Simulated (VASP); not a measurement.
Method: PBE GGA, VASP's PBE PAW potentials (set 64) (plane waves; VASP).

The input files of a VASP run:

**POSCAR**
```
Cu, (111) planes slid
1.0
  2.5526550000   0.0000000000   0.0000000000
 -1.2763280000   2.2106640000   0.0000000000
 -0.9572460000  -0.5526660000  18.7581100000
Cu
9
direct
  0.0000500000   0.0000250000   0.0001000000
  0.7222720000   0.3611360000   0.1112110000
  0.4444940000   0.7222470000   0.2223220000
  0.1667170000   0.0833580000   0.3334330000
  0.8889390000   0.4444690000   0.4445440000
  0.6111610000   0.8055810000   0.5556560000
  0.3333830000   0.1666920000   0.6667670000
  0.0556060000   0.5278030000   0.7778780000
  0.7778280000   0.8889140000   0.8889890000
```

KPOINTS:
```
Automatic mesh
0
Gamma
14 14 2
0 0 0
```

### INCAR
```
SYSTEM = Cu, (111) planes slid
PREC = Normal; ENCUT = 400; LREAL = Auto
LASPH = .TRUE.; SYMPREC = 1E-4
EDIFF = 1E-6; NELM = 100; NELMIN = 4
ALGO = Normal; LMAXMIX = 4
ISMEAR = 1; SIGMA = 0.1
GGA = PE
LWAVE = .FALSE.; LCHARG = .FALSE.; LORBIT = 11
LVHAR = .TRUE.
```

POTCAR, in this order: Cu (PBE.64 set). Program: vasp_std. Read from the step before: WAVECAR.

Output

OSZICAR:
```
       N       E                     dE             d eps       ncg     rms          rms(c)
DAV:   1    -0.330018791335E+02   -0.33002E+02   -0.54693E-05 17191   0.267E-01    0.186E-02
DAV:   2    -0.330019481360E+02   -0.69002E-04   -0.69231E-04 16279   0.977E-01    0.474E-02
DAV:   3    -0.330018717633E+02    0.76373E-04   -0.48315E-04 16513   0.798E-01    0.990E-03
DAV:   4    -0.330018691292E+02    0.26340E-05   -0.10746E-05 11457   0.153E-01    0.160E-03
DAV:   5    -0.330018691366E+02   -0.73178E-08   -0.13026E-06  8147   0.250E-02
   1 F= -.33001869E+02 E0= -.33001790E+02  d E =-.237838E-03
```

**OUTCAR**
```
------------------------ aborting loop because EDIFF is reached ----------------------------------------
  FORCE on cell =-STRESS in cart. coord.  units (eV):
  Direction    XX          YY          ZZ          XY          YZ          ZX
  --------------------------------------------------------------------------------------
  Total        1.4338988      1.1113657      5.9555350      0.2793217      0.6093073      1.0553653
  in kB       21.7032693     16.8214582     90.1420491      4.2277695      9.2223802     15.9738449
  external PRESSURE =      42.8889255 kB  Pullay stress =       0.0000000 kB
  volume of cell :      105.85
      direct lattice vectors                 reciprocal lattice vectors
     2.552655000  0.000000000  0.000000000     0.391748983  0.226176477  0.026655148
    -1.276328000  2.210664000  0.000000000     0.000000000  0.452352777  0.013327569
    -0.957246000 -0.552666000 18.758110000     0.000000000  0.000000000  0.053310275
 POSITION                                       TOTAL-FORCE (eV/Angst)
 -----------------------------------------------------------------------------------
     -0.00000      0.00000      0.00188         0.526750      0.304119      2.221210
      1.27633      0.73689      2.08611         0.000728      0.000420      0.055117
     -0.00000      1.47378      4.17034         0.001448      0.000836      0.002943
      0.00000     -0.00000      6.25457         0.002389      0.001379      0.001629
      1.27633      0.73689      8.33881         0.000000      0.000000      0.000000
     -0.00000      1.47378     10.42306        -0.002389     -0.001379     -0.001629
     -0.00000      0.00000     12.50729        -0.001448     -0.000836     -0.002943
     -1.27633      0.73689     14.59152        -0.000728     -0.000420     -0.055117
     -0.00000      1.47378     16.67575        -0.526750     -0.304119     -2.221210
 -----------------------------------------------------------------------------------
    total drift:                                0.000228      0.000128      0.000752
  FREE ENERGIE OF THE ION-ELECTRON SYSTEM (eV)
  ---------------------------------------------------
  free  energy   TOTEN  =       -33.0018691366 eV

  energy  without entropy=      -33.0016312981  energy(sigma->0) =      -33.00178986

 total charge

# of ion       s       p       d       tot
------------------------------------------
    1        0.466   0.397   9.194  10.057
    2        0.451   0.383   9.173  10.007
    3        0.449   0.384   9.173  10.006
    4        0.449   0.385   9.172  10.006
    5        0.449   0.385   9.172  10.006
    6        0.449   0.385   9.172  10.006
    7        0.449   0.384   9.173  10.006
    8        0.451   0.383   9.173  10.007
    9        0.466   0.397   9.194  10.057
--------------------------------------------------
tot          4.078   3.484  82.598  90.160
```
(Selected blocks of OUTCAR.)

### OUTCAR
```
 val. band max:        7.6011333277   @ k =   0.1429   0.0000   0.0000

 cond. band min:       7.6177110531   @ k =   0.0000   0.5000   0.5000


 Fermi energy:         7.6092120414

 k-point     1 :       0.0000    0.0000    0.0000
  band No.  band energies     occupation
      1      -1.7420      2.00000
      2      -1.3049      2.00000
      3      -1.2791      2.00000
      4      -0.0273      2.00000
      5      -0.0124      2.00000
      6       1.6344      2.00000
      7       1.6636      2.00000
      8       2.4613      2.00000
      9       2.6090      2.00000
     10       3.6116      2.00000
     11       4.3924      2.00000
     12       4.4038      2.00000
     13       4.5157      2.00000
     14       4.5570      2.00000
     15       4.5721      2.00000
     16       4.5726      2.00000
     17       4.5922      2.00000
     18       4.5945      2.00000
     19       4.6032      2.00000
     20       4.6081      2.00000
     21       4.6186      2.00000
     22       4.6249      2.00000
     23       4.6399      2.00000
     24       4.6416      2.00000
     25       4.6569      2.00000
     26       4.7054      2.00000
     27       4.7152      2.00000
     28       4.7205      2.00000
     29       4.7369      2.00000
     30       4.7399      2.00000
     31       4.7431      2.00000
     32       4.7443      2.00000
     33       4.8531      2.00000
     34       4.8580      2.00000
     35       5.1326      2.00000
     36       5.3430      2.00000
     37       5.4058      2.00000
     38       5.4061      2.00000
     39       5.4086      2.00000
     40       5.4095      2.00000
     41       5.4208      2.00000
     42       5.4286      2.00000
     43       5.5712      2.00000
     44       5.5824      2.00000
     45       5.5970      2.00000
     46       5.6266      2.00000
     47       5.8610      2.00000
     48       5.8667      2.00000
     49       5.8819      2.00000
     50       5.9041      2.00000
     51       6.0009      2.00000
...
```

The cell is a supercell, built from Cu (fcc).
